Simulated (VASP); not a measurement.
Computed with PBE GGA, VASP's PBE PAW potentials (set 64) (plane waves; VASP).

The input files of a VASP run:

### INCAR
```
SYSTEM = Hf
PREC = Accurate
ENCUT = 480
EDIFF = 1E-7
NELM = 100
ALGO = Normal
LREAL = .FALSE.
LASPH = .TRUE.
ISMEAR = 1
SIGMA = 0.1
GGA = PE
LMAXMIX = 6
LWAVE = .FALSE.
LCHARG = .FALSE.
ISIF = 2
```

POSCAR:
```
Hf
10.1174270
  0.1527085092  -0.2708264252   0.0000000000
  0.1636681168   0.2771539577   0.0000000000
  0.0000000000   0.0000000000   0.5000000016
Hf
2
Direct
  0.3333330000   0.6666670000   0.2500000000
  0.6666670000   0.3333330000   0.7500000000
```

File KPOINTS:
```
Regular mesh
0
Gamma
12 12 8
0 0 0
```

POTCAR, in this order: Hf_pv (PBE.64 set). Program: vasp_std.

Unless said otherwise, spin-orbit coupling is left out, though it shifts the bands of the heavy elements here.

Question: Predict the energy per atom (σ→0), largest force, band gap (on the k-mesh).

Answer: 
```json
{
 "energy per atom (σ→0)": "-9.917 eV/atom",
 "band gap (on the k-mesh)": "none (metal, semimetal or under 0.01 eV)",
 "largest_force": "0.104 eV/Å"
}
```

**OSZICAR**
```
...
DAV:   8    -0.198342776385E+02    0.94949E-02   -0.53350E-02 11608   0.177E+00    0.132E-01
DAV:   9    -0.198343966343E+02   -0.11900E-03   -0.11718E-03 14402   0.273E-01    0.204E-01
DAV:  10    -0.198343835938E+02    0.13041E-04   -0.63505E-05 11914   0.643E-02    0.279E-01
DAV:  11    -0.198343858576E+02   -0.22639E-05   -0.79611E-06 13204   0.238E-02    0.132E-02
DAV:  12    -0.198343861730E+02   -0.31538E-06   -0.63485E-07 13322   0.619E-03    0.107E-02
DAV:  13    -0.198343859619E+02    0.21113E-06   -0.39957E-08  8150   0.174E-03    0.199E-03
DAV:  14    -0.198343859270E+02    0.34914E-07   -0.46068E-09  7436   0.692E-04
   1 F= -.19834386E+02 E0= -.19834393E+02  d E =0.207384E-04
```

The compound is Hf in the hcp structure. This cell was strained or had an atom moved on purpose.
